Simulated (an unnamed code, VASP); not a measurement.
**One calculation of K2CdBr, two programs**

Contents of POSCAR:

```
K2CdBr
1.0
   -6.5161970000      0.0000000000      0.0000000000
    0.0000000000     -4.3397590000      5.5268610000
    0.0000000000      4.3397590000      5.5268610000
K Br Cd
4 2 2
Direct
    0.7500000000      0.3213000000      0.0147000000
    0.2500000000      0.0147000000      0.3213000000
    0.7500000000      0.9547000000      0.6869000000
    0.2500000000      0.6869000000      0.9547000000
    0.7500000000      0.7719000000      0.2281000000
    0.2500000000      0.2281000000      0.7719000000
    0.0000000000      0.4907000000      0.4907000000
    0.5000000000      0.4907000000      0.4907000000
```

The input INCAR.step1:

```
SYSTEM = K2CdBr
PREC = Accurate ; ENCUT = 520
ISMEAR = -1 ; SIGMA = 0.05
LREAL = .False. ; LASPH = .True.
NELM = 100 ; NBANDS = 47
GGA = PE ; ALGO = Normal
EDIFF = 1E-4 ; LWAVE = .True.
LCHARG = .False.
```

File INCAR.step2:

```
SYSTEM = K2CdBr
PREC = Accurate ; ENCUT = 520
EDIFF = 1E-7 ; ISMEAR = -1
SIGMA = 0.05 ; LREAL = .False.
LASPH = .True. ; NELM = 100
ALGO = Normal ; ISIF = 2
LWAVE = .False. ; LCHARG = .False.
METAGGA = R2SCAN ; LMIXTAU = .True.
NBANDS = 47 ; ISTART = 1
```

KPOINTS

```
regular mesh
0
Gamma
  3 3 3
  0 0 0
```

Input for the unnamed code:

```yaml
crystal:
  lattice:
    - [-6.516197, 0.0, 0.0]
    - [0.0, -4.339759, 5.526861]
    - [0.0, 4.339759, 5.526861]
  atoms:
    - { symbol: K, position: [0.75, 0.3213, 0.0147] }
    - { symbol: K, position: [0.25, 0.0147, 0.3213] }
    - { symbol: K, position: [0.75, 0.9547, 0.6869] }
    - { symbol: K, position: [0.25, 0.6869, 0.9547] }
    - { symbol: Br, position: [0.75, 0.7719, 0.2281] }
    - { symbol: Br, position: [0.25, 0.2281, 0.7719] }
    - { symbol: Cd, position: [0.0, 0.4907, 0.4907] }
    - { symbol: Cd, position: [0.5, 0.4907, 0.4907] }
  symmetry: { tolerance: 0.0003 }
kpoints:
  mp_grid: { grid: [3, 3, 3], shift: [0, 0, 0] }
magnetization:
  spin_polarized: false
scf:
  occupations: { method: fermi_dirac, width: 0.05 }
  mixing: { algorithm: anderson, beta: 0.05 }
hamiltonian:
  pseudopotentials: { kind: paw }
  xc: r2scan
basis:
  ecutwfc: 500
output:
  forces: true
  stress: true
  eigenvalues: true
```

The cell was built by a generator and needn't be a form met in nature.

Alike in both runs: task single point; functional r2SCAN; k mesh 3 × 3 × 3; occupations fermi-dirac, width 0.05 eV; no spin polarisation.

|  | VASP | unnamed code |
| --- | --- | --- |
| version | VASP 6.6.1 | unnamed code |
| potentials or method | VASP PAW PBE potentials, release 64 (K_sv, Br, Cd) | PAW plane waves |
| plane-wave cutoff (eV) | 520 | 500 |
| valence electrons in the cell | 74 | 90 |

VASP gave:

* gap on the k mesh at the Fermi level (eV): none
* pressure (GPa): 0.4
* largest component of the traceless stress (GPa): 2.99
* rms of the force components (eV/Å): 0.692

**Question.** Which values does the unnamed code return?

**Answer.** gap on the k mesh at the Fermi level (eV): none; pressure (GPa): 0.3; largest component of the traceless stress (GPa): 2.96; rms of the force components (eV/Å): 0.684.

Atom by atom the forces differ by 0.008 eV/Å (rms over components). A gap of «none» marks a metal or a gap that the smearing closes. The functional is the same, so the differences come from potentials, cutoffs and numerics. The two sets of potentials don't hold the same shells in valence.

Caveats: the PAW data sets were made with another functional, which shifts forces and pressure a little (VASP).
